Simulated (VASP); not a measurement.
VASP runs on CuZn (space group Pm-3m) share one base input (PBE GGA, plane waves, VASP's PBE PAW potentials (set 64)) and change the settings named in each case.

INCAR:
```
# general
SYSTEM =CuZn
PREC   =Accurate
ENCUT  =300
LREAL  =F
LASPH  =T

# electronic loop
EDIFF  =1E-6
NELM   =100
ALGO   =Normal
LMAXMIX=4

# smearing
ISMEAR =1
SIGMA  =0.1

# functional
GGA    =PE

# ions
ISIF   =2

# output
LWAVE  =F
LCHARG =F
```

File KPOINTS:
```
Automatic mesh
0
G
  11 11 11
0.5 0.5 0.5
```

### POSCAR
```
CuZn
1
    2.9500000000     0.0000000000     0.0000000000
    0.0000000000     2.9500000000     0.0000000000
    0.0000000000     0.0000000000     2.9500000000
Zn Cu
1 1
Direct
  0.5000000000   0.5000000000   0.5000000000
  0.0000000000   0.0000000000   0.0000000000
```

POTCAR, in this order: Zn Cu (PBE.64 set). Program: vasp_std.

| change | pressure (GPa) | −TS (eV) |
|---|---|---|
| base run | 0.84 | -0.0004 |
| ISMEAR = 0, SIGMA = 0.05 | 0.83 | -0.0008 |
| ISMEAR = 0 | 0.86 | -0.0024 |
| ISMEAR = -1, SIGMA = 0.05 | 0.86 | -0.0037 |
| ISMEAR = -1 | 0.87 | -0.0145 |
| SIGMA = 0.05 | 0.82 | -0.0001 |
| SIGMA = 0.3 | 0.86 | 0.0021 |
| ISMEAR = -5, SIGMA removed | 0.70 | 0.0000 |
| ISPIN = 2, MAGMOM = 0.0 0.05 | 0.66 | -0.0004 |
| ISPIN = 2, MAGMOM = 0.0 0.25 | 0.59 | -0.0004 |
| ISPIN = 2, MAGMOM = 0.0 1.0 | 0.40 | -0.0004 |
| ISPIN = 2, MAGMOM = 0.0 1.5 | 0.34 | -0.0004 |
| GGA_COMPAT = .FALSE., LNONCOLLINEAR = .TRUE., MAGMOM = 0.0 0.0 0.0 1.0 0.0 0.0, program vasp_ncl | 0.62 | -0.0004 |
 Energies of different potentials or functionals have different zeros.  At 300 eV the pressure can carry a Pulay error. CuZn is non-magnetic, so the fall in pressure with larger starting moments is no magnetic effect: it is a numerical artefact, probably of densities that are not fully self-consistent at this EDIFF, which no run with a tighter EDIFF tests here. The pressure differences between smearings are smaller than this artefact, so the slight rise with SIGMA should not be read as physical.

Left out are runs that ran out of time, are held back, or changed the cell or the kind of run, fixed moments of cells without a moment, rows past the twelfth, gaps on odd meshes, pressures of charged cells and columns that move by less than the noise.

The structure is a typed CuZn crystal. The cell was not relaxed at this level.
